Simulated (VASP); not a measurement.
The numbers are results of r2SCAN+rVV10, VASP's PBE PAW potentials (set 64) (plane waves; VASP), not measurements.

VASP input:

### KPOINTS
```
Automatic mesh
0
Gamma
8 8 4
0 0 0
```

**INCAR**
```
# general
SYSTEM   = SnS2
PREC     = Accurate
ENCUT    = 400
LREAL    = F
LASPH    = T

# electronic loop
EDIFF    = 1E-7
NELM     = 100
ALGO     = Normal
LMAXMIX  = 4
LMIXTAU  = T

# smearing
ISMEAR   = -5

# functional
METAGGA  = R2SCAN
LUSE_VDW = T
BPARAM   = 11.95
CPARAM   = 0.0093

# ions
ISIF     = 2

# output
LWAVE    = F
LCHARG   = F
LORBIT   = 11
NEDOS    = 601

# other
LEFG     = T
```

### KPOINTS_OPT
```
k-points along high-symmetry lines
6
Line-mode
Reciprocal
  0.000000   0.000000   0.000000 ! GAMMA
  0.500000   0.000000   0.000000 ! M

  0.500000   0.000000   0.000000 ! M
  0.333333   0.333333   0.000000 ! K

  0.333333   0.333333   0.000000 ! K
  0.000000   0.000000   0.000000 ! GAMMA

  0.000000   0.000000   0.000000 ! GAMMA
  0.000000   0.000000   0.500000 ! A

  0.000000   0.000000   0.500000 ! A
  0.500000   0.000000   0.500000 ! L

  0.500000   0.000000   0.500000 ! L
  0.333333   0.333333   0.500000 ! H

  0.333333   0.333333   0.500000 ! H
  0.000000   0.000000   0.500000 ! A

  0.500000   0.000000   0.500000 ! L
  0.500000   0.000000   0.000000 ! M

  0.333333   0.333333   0.500000 ! H
  0.333333   0.333333   0.000000 ! K
```

File POSCAR:
```
SnS2
1
    3.6660921416    -0.0000000000    -0.0000000000
   -1.8330460709     3.1749284986     0.0000000000
   -0.0000000000     0.0000000000     5.8982632097
Sn S
1 2
Direct
  1.0000000000   0.0000000000   0.0000000000
  0.6666670000   0.3333330000   0.7519344117
  0.3333330000   0.6666670000   0.2480655883
```

POTCAR, in this order: Sn_d S (PBE.64 set). Program: vasp_std.

The path is coarsely sampled, so an indirect gap can come out somewhat too large. Unless said otherwise, spin-orbit coupling is left out, though it shifts the bands of the heavy elements here.

What does the run give for the energy per atom (σ→0), band gap (over mesh and band path)?

```yaml
energy per atom (σ→0): -13.867 eV/atom
band gap (over mesh and band path): 1.70 eV
```

OSZICAR:
```
...
DAV:  20    -0.415999688991E+02   -0.91013E-05   -0.16768E-07  1149   0.422E-03    0.113E-03
DAV:  21    -0.415999611705E+02    0.77286E-05   -0.64634E-08   936   0.301E-03    0.415E-04
DAV:  22    -0.415999646132E+02   -0.34426E-05   -0.50278E-08   902   0.227E-03    0.186E-04
DAV:  23    -0.415999631032E+02    0.15099E-05   -0.45535E-09   669   0.634E-04    0.149E-04
DAV:  24    -0.415999631354E+02   -0.32176E-07   -0.12506E-09   639   0.381E-04
   1 F= -.41599963E+02 E0= -.41599963E+02  d E =0.000000E+00
       N       E                     dE             ncg
       N       E                     dE             ncg
```

The structure comes from a measured SnS2 entry (P-3m1) of the Crystallography Open Database, whose conditions weren't checked. It was relaxed first.
